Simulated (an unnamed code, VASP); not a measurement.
# Cross-check of CsPbCl3 between VASP and the unnamed code

Aim: how closely do two programs agree when they are given the same cell, functional and k mesh? The cell is generated by rule, not measured, and may not be a known phase. The cell is taken from a series of runs on this material, whose earlier steps may have relaxed, scaled, displaced or heated it; both programs get it as it stands.

Calculated with the unnamed code; plane waves, with VASP 6.6.1 beside it; PBEsol.

The structure was built from a prototype and need not be the compound's stable phase.

### Step 1. The starting structure

Symmetry: C2/m, No. 12, monoclinic system. Conventional cell: a = 11.040 Å, b = 11.018 Å, c = 7.889 Å, α = 90.00°, β = 134.07°, γ = 90.00°. Nearest to Cs lie 12 Cl at 3.47 to 4.49 Å. Nearest to Pb lie 6 Cl at 2.84 Å. Nearest to Cl lie 2 Pb at 2.84 Å and 4 Cs at 3.52 to 4.45 Å. Cl has 2 Pb at 2.84 Å and 4 Cs at 3.65 to 4.15 Å nearest. Nearest to Cl lie 2 Pb at 2.84 Å and 4 Cs at 3.47 to 4.49 Å. Farther neighbours and most contacts between anions are not listed.

As a file:

```cif
data_structure
_symmetry_space_group_name_H-M 'P 1'
_symmetry_Int_Tables_number 1
_cell_length_a 7.7987
_cell_length_b 7.7987
_cell_length_c 7.8887
_cell_angle_alpha 119.492
_cell_angle_beta 119.492
_cell_angle_gamma 89.881
_cell_volume 344.73
loop_
_atom_site_label
_atom_site_type_symbol
_atom_site_fract_x
_atom_site_fract_y
_atom_site_fract_z
_atom_site_occupancy
Cs1 Cs 0.23947 0.23947 0.49985 1
Cs2 Cs 0.76053 0.76053 0.50015 1
Pb3 Pb 0.50000 0.00000 0.00000 1
Pb4 Pb 0.00000 0.50000 0.00000 1
Cl5 Cl 0.81090 0.18910 0.00000 1
Cl6 Cl 0.18910 0.81090 0.00000 1
Cl7 Cl 0.22796 0.77204 0.50000 1
Cl8 Cl 0.77204 0.22796 0.50000 1
Cl9 Cl 0.67392 0.67392 0.96936 1
Cl10 Cl 0.32608 0.32608 0.03064 1
```

### Step 2. VASP: relaxation of cell and atoms, PBEsol

The relaxed volume is the usual yardstick between codes: in a stiff, nearly cubic crystal its relative difference is about their pressure difference at one cell divided by the bulk modulus.

Lines of VASP's logs that name or quote its potential files are left out.

Contents of INCAR:

```
SYSTEM = CsPbCl3
PREC = Accurate
ENCUT = 500
EDIFF = 1E-07
NELM = 120
ISMEAR = 0
SIGMA = 0.01
LREAL = .FALSE.
ALGO = Normal
GGA = PS
NBANDS = 54
LORBIT = 11
LWAVE = .FALSE.
LCHARG = .FALSE.
ISIF = 3
IBRION = 2
NSW = 80
EDIFFG = -0.005
LASPH = .TRUE.
GGA_COMPAT = .FALSE.
NELMIN = 4
EFERMI = MIDGAP
KPAR = 2
```

Contents of POSCAR:

```
CsPbCl3
1.0
    5.5202110000     -5.5088000000      0.0000000000
    5.5202110000      5.5088000000      0.0000000000
   -5.4866350000      0.0000000000      5.6681420000
Cs Pb Cl
2 2 6
Direct
    0.2394675996      0.2394676901      0.4998548025
    0.7605324004      0.7605324910      0.5001451975
    0.5000000000      0.0000000905      0.0000000000
    0.0000000000      0.5000000905      0.0000000000
    0.8109000145      0.1891000760      0.0000000000
    0.1890999855      0.8109001050      0.0000000000
    0.2279632588      0.7720368317      0.5000000000
    0.7720367412      0.2279633493      0.5000000000
    0.6739242904      0.6739243809      0.9693644760
    0.3260757096      0.3260758002      0.0306355239
```

Contents of KPOINTS:

```
Automatic mesh
0
Gamma
6 6 6
0 0 0
```

Potentials, in the order of the species: Cs_sv, Pb_d and Cl (PBE family, release 64).

Command:

```sh
$ mpirun -np 2 vasp_std
```

Numbers of over 12 decimals in the logs are rounded to 6 here.

What it wrote:

```text
[banner, memory and clock lines left out]
running    2 mpi-ranks, on    1 nodes
 distrk:  each k-point on    1 cores,    2 groups
 distr:  one band on    1 cores,    1 groups

 POSCAR found type information on POSCAR CsPbCl
 POSCAR found :  3 types and      10 ions
|                                                                             |
|               ----> ADVICE to this user running VASP <----                  |
|                                                                             |
|     You enforced a specific xc type in the INCAR file but a different       |
|     [... a line on the potential file left out ...]
|     I HOPE YOU KNOW WHAT YOU ARE DOING!                                     |
|                                                                             |

 LDA part: xc-table for (Slater+PW92), standard interpolation
 POSCAR, INCAR and KPOINTS ok, starting setup
 FFT: planning ... GRIDC
 FFT: planning ... GRID_SOFT
 FFT: planning ... GRID
 WAVECAR not read
 entering main loop
       N       E                     dE             d eps       ncg     rms          rms(c)
DAV:   1     0.862976127566E+03    0.86298E+03   -0.37427E+04  7360   0.144E+03
DAV:   2     0.954430151911E+02   -0.76753E+03   -0.73470E+03  8622   0.349E+02
DAV:   3    -0.327063162401E+02   -0.12815E+03   -0.12695E+03  9602   0.164E+02
DAV:   4    -0.381793243759E+02   -0.54730E+01   -0.54525E+01  9408   0.408E+01
DAV:   5    -0.384198481328E+02   -0.24052E+00   -0.24037E+00  9998   0.783E+00    0.720E+00
DAV:   6    -0.369518764140E+02    0.14680E+01   -0.27386E+00 10148   0.142E+01    0.461E+00
DAV:   7    -0.368880179659E+02    0.63858E-01   -0.12227E+00 11344   0.511E+00    0.225E+00
DAV:   8    -0.369100654431E+02   -0.22047E-01   -0.17682E-01 11460   0.249E+00    0.420E-01
DAV:   9    -0.369083430882E+02    0.17224E-02   -0.31208E-02 11512   0.115E+00    0.172E-01
DAV:  10    -0.369093499449E+02   -0.10069E-02   -0.37256E-03  8964   0.244E-01    0.968E-02
DAV:  11    -0.369098818362E+02   -0.53189E-03   -0.64577E-04 10042   0.160E-01    0.190E-02
DAV:  12    -0.369099142936E+02   -0.32457E-04   -0.81983E-05 11708   0.472E-02    0.963E-03
DAV:  13    -0.369099201234E+02   -0.58298E-05   -0.12870E-05  8696   0.132E-02    0.380E-03
DAV:  14    -0.369099205289E+02   -0.40549E-06   -0.84888E-07  8434   0.499E-03    0.166E-03
DAV:  15    -0.369099208417E+02   -0.31278E-06   -0.62594E-07  7678   0.507E-03    0.630E-04
DAV:  16    -0.369099208890E+02   -0.47332E-07   -0.50445E-08  5424   0.129E-03
   1 F= -.36909921E+02 E0= -.36909921E+02  d E =-.369099E+02
 curvature:   0.00 expect dE= 0.000E+00 dE for cont linesearch  0.000E+00
 trial: gam= 0.00000 g(F)=  0.266E-05 g(S)=  0.722E-04 ort = 0.000E+00 (trialstep = 0.100E+01)
 search vector abs. value=  0.749E-04
 bond charge predicted
       N       E                     dE             d eps       ncg     rms          rms(c)
DAV:   1    -0.369106749471E+02   -0.75411E-03   -0.19521E-02 10262   0.104E+00    0.152E-01
DAV:   2    -0.369100509794E+02    0.62397E-03   -0.13528E-03 10182   0.256E-01    0.504E-02
DAV:   3    -0.369099550308E+02    0.95949E-04   -0.35457E-04 10056   0.134E-01    0.237E-02
DAV:   4    -0.369099565910E+02   -0.15602E-05   -0.14598E-05 11396   0.228E-02    0.126E-02
DAV:   5    -0.369099592860E+02   -0.26951E-05   -0.30835E-06  9932   0.116E-02    0.390E-03
DAV:   6    -0.369099605214E+02   -0.12354E-05   -0.32910E-07  7062   0.328E-03    0.685E-04
DAV:   7    -0.369099606580E+02   -0.13656E-06   -0.34683E-08  4974   0.142E-03    0.260E-04
DAV:   8    -0.369099605786E+02    0.79392E-07   -0.14214E-08  4854   0.105E-03
   2 F= -.36909961E+02 E0= -.36909961E+02  d E =-.396896E-04
 trial-energy change:   -0.000040  1 .order   -0.000045   -0.000075   -0.000014
 step:   1.2395(harm=  1.2395)  dis= 0.00021  next Energy=   -36.909967 (dE=-0.464E-04)
 reached required accuracy - stopping structural energy minimisation
```

OUTCAR, selected parts (step 2):

```text
ion  position               nearest neighbor table
   1  0.239  0.239  0.500-
   2  0.761  0.761  0.500-
   3  0.500  0.000  0.000-   9 2.84  10 2.84   5 2.84   6 2.84   7 2.84   8 2.84
   4  0.000  0.500  0.000-  10 2.84   9 2.84   5 2.84   6 2.84   7 2.84   8 2.84
   5  0.811  0.189  0.000-   3 2.84   4 2.84
   6  0.189  0.811  0.000-   3 2.84   4 2.84
   7  0.228  0.772  0.500-   3 2.84   4 2.84
   8  0.772  0.228  0.500-   3 2.84   4 2.84
   9  0.674  0.674  0.969-   4 2.84   3 2.84
  10  0.326  0.326  0.031-   4 2.84   3 2.84

  LATTYP: Found a base centered monoclinic cell.
 ALAT       =    11.0404220000
 B/A-ratio  =     0.9979328689
 C/A-ratio  =     0.7145254578
 COS(beta)  =    -0.6955088955

 Subroutine GETGRP returns: Found  4 space group operations
 (whereof  4 operations were pure point group operations)

The static configuration has the point symmetry C_2h.

 Found     68 irreducible k-points:

   k-points           NKPTS =     68   k-points in BZ     NKDIM =     68   number of bands    NBANDS=     54

   dimension x,y,z NGX =    60 NGY =   60 NGZ =   60
   dimension x,y,z NGXF=   120 NGYF=  120 NGZF=  120

   ENCUT  =  500.0 eV  36.75 Ry    6.06 a.u.  14.22 14.22 14.38*2*pi/ulx,y,z

   NELECT =      88.0000    total number of electrons

 k-points in reciprocal lattice and weights: Automatic mesh
   0.00000000  0.00000000  0.00000000       0.005
   0.16666667 -0.00000000  0.00000000       0.019
   0.33333333  0.00000000  0.00000000       0.019
   0.50000000 -0.00000000 -0.00000000       0.009
   0.16666667  0.16666667  0.00000000       0.009
   0.33333333  0.16666667 -0.00000000       0.019
   0.50000000  0.16666667  0.00000000       0.019
  -0.33333333  0.16666667  0.00000000       0.019
  -0.16666667  0.16666667  0.00000000       0.009
[...]
-0.33333333  0.33333333  0.50000000       0.009
   0.50000000  0.50000000  0.50000000       0.005

 average (electrostatic) potential at core
       1 -48.6787       2 -48.6787       3 -95.1901       4 -95.1901       5 -93.4948
       6 -93.4948       7 -93.5460       8 -93.5460       9 -93.4883      10 -93.4883

 E-fermi :   2.4559

 k-point     1 :       0.0000    0.0000    0.0000
  band No.  band energies     occupation
    ...
     40      -0.6771      2.00000
     41      -0.5920      2.00000
     42      -0.5470      2.00000
     43      -0.5057      2.00000
     44       1.3935      2.00000
     45       3.5182      0.00000
     46       3.7305      0.00000
     47       3.7454      0.00000
     48       5.3053      0.00000
     49       6.1032      0.00000
    ...

 k-point     2 :       0.1667   -0.0000    0.0000
  band No.  band energies     occupation
    ...
     40      -0.6845      2.00000
     41      -0.5914      2.00000
     42      -0.5693      2.00000
     43      -0.4468      2.00000
     44       1.0417      2.00000
     45       3.8132      0.00000
     46       3.9492      0.00000
     47       4.0437      0.00000
     48       5.5017      0.00000
     49       6.2090      0.00000
    ...

 k-point     3 :       0.3333    0.0000    0.0000
  band No.  band energies     occupation
    ...
     40      -0.7015      2.00000
     41      -0.6310      2.00000
     42      -0.6137      2.00000
     43      -0.3785      2.00000
     44       0.3606      2.00000
     45       4.4685      0.00000
     46       4.5243      0.00000
     47       4.7440      0.00000
     48       5.8771      0.00000
     49       6.0964      0.00000
    ...

  Total       -0.0154467     -0.0171782     -0.0015157      0.0000000      0.0000000      0.0024489
  in kB       -0.0718622     -0.0799177     -0.0070515      0.0000000      0.0000000      0.0113927
  external PRESSURE =      -0.0529438 kB  Pullay stress =       0.0000000 kB

  energy-cutoff  :      500.00
  volume of cell :      344.39
      direct lattice vectors                 reciprocal lattice vectors
     5.518169874 -5.506704921  0.000028736     0.090609295 -0.090798401  0.087698008
     5.518169874  5.506704921  0.000028736     0.090609295  0.090798401  0.087698008
    -5.484576782  0.000000000  5.666646787    -0.000000919  0.000000000  0.176470318

 POSITION                                       TOTAL-FORCE (eV/Angst)
 -----------------------------------------------------------------------------------
     -0.09862      0.00000      2.83252         0.000973     -0.000000      0.000061
      5.65039      0.00000      2.83419        -0.000973     -0.000000     -0.000061
     -2.72549     -2.75335      5.66666        -0.000000     -0.000000      0.000000
     -2.72549      2.75335      5.66666        -0.000000     -0.000000      0.000000
      0.03359     -3.42390      5.66668        -0.000000      0.002298      0.000000
      0.03359      3.42390      5.66668        -0.000000     -0.002298      0.000000
      2.77588      2.99597      2.83335        -0.000000     -0.001736      0.000000
      2.77588     -2.99597      2.83335        -0.000000      0.001736      0.000000
      2.12127      0.00000      5.49312         0.002072     -0.000000      0.000277
      3.43050      0.00000      0.17358        -0.002072     -0.000000     -0.000277
 -----------------------------------------------------------------------------------
    total drift:                               -0.004356     -0.004348      0.000013

  FREE ENERGIE OF THE ION-ELECTRON SYSTEM (eV)
  ---------------------------------------------------
  free  energy   TOTEN  =       -36.9099605786 eV

  energy  without entropy=      -36.9099605786  energy(sigma->0) =      -36.90996058

 reached required accuracy - stopping structural energy minimisation

 total charge
# of ion       s       p       d       tot
------------------------------------------
    1        1.843   4.700   0.021   6.564
    2        1.843   4.700   0.021   6.564
    3        1.506   0.429   9.854  11.789
    4        1.506   0.429   9.854  11.789
    5        1.590   3.501   0.000   5.090
    6        1.590   3.501   0.000   5.090
    7        1.589   3.498   0.000   5.087
    8        1.589   3.498   0.000   5.087
    9        1.590   3.501   0.000   5.090
   10        1.590   3.501   0.000   5.090
--------------------------------------------------
tot         16.236  31.256  19.750  67.242

[... 3 further parts left out ...]
```

The run keeps the 4 symmetry operations of its start, so it cannot find a distortion of lower symmetry.

(Part 1 of 2 ends here.)

[Lines on the potential files, build, host, timing and source positions are cut from VASP's logs without a mark.]

[Logs are printed without paths, hosts, clocks, repeated set-up lines and the standing remarks that a program may print on its own settings, such as how far it seeks lower states.]

[Hosts, paths, dates, database ids (printed as entryN), source tags and the programs' standing remarks are cut or masked in the printed files.]

[VASP runs that did not converge can be left out without a line of their own.]
